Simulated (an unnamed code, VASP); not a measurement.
RuPt2 in VASP and in the unnamed code

```xyz
3
Lattice="0.0000 2.7627 2.7627 2.7627 0.0000 2.7627 2.7627 2.7627 0.0000" Properties=species:S:1:pos:R:3 pbc="T T T"
Ru    0.0000    0.0000    0.0000
Pt    1.3814    1.3814    1.3814
Pt    2.7627    2.7627    2.7627
```

Change from the starting cell: species swapped into the Cu2Se type (F-43m, No. 216).

Alike in both runs: task relaxation of cell and atoms; functional PBE; k mesh 6 × 6 × 6; occupations gaussian, width 0.1 eV; no spin polarisation.

|  | VASP | unnamed code |
| --- | --- | --- |
| version | VASP 6.6.1 | unnamed code |
| potentials or method | VASP PAW PBE potentials, release 64 (Ru_pv, Pt) | scalar-relativistic, plane waves, PAW |
| plane-wave cutoff (eV) | 600 | 420 |
| valence electrons in the cell | 34 | 52 |

```tsv
	VASP	unnamed code	unnamed code less VASP
gap on the k mesh at the Fermi level, each at its own relaxed structure (eV)	none	none	-
relaxed volume (Å³/atom)	17.81	17.83	+0.014
relaxed cell length with the largest relative difference (Å)	4.228	4.229	+0.0011
energy change over the relaxation (meV/atom)	-808	-820	-11.7
```

A gap of «none» marks a metal or a gap that the smearing closes. The two sets of potentials don't hold the same shells in valence.

Caveats: the volume moved by over 15 % (VASP). The runs have no spin-orbit coupling, so splittings on Pt are missing.

Run times:

- unnamed code: 9 s of wall time on 1 thread of an Intel Xeon 6975P-C (Granite Rapids), started by `dft run input.yaml --threads 1 --pin off --max-ram 2560MiB --backend cpu --events-out ev --progress --plain --runs-dir out`.

Each run was timed once on a host shared with other jobs, which can slow it. The unnamed code's time covers its whole relaxation, of 5 steps. The unnamed code was a development build. These times show the scale of the cost.
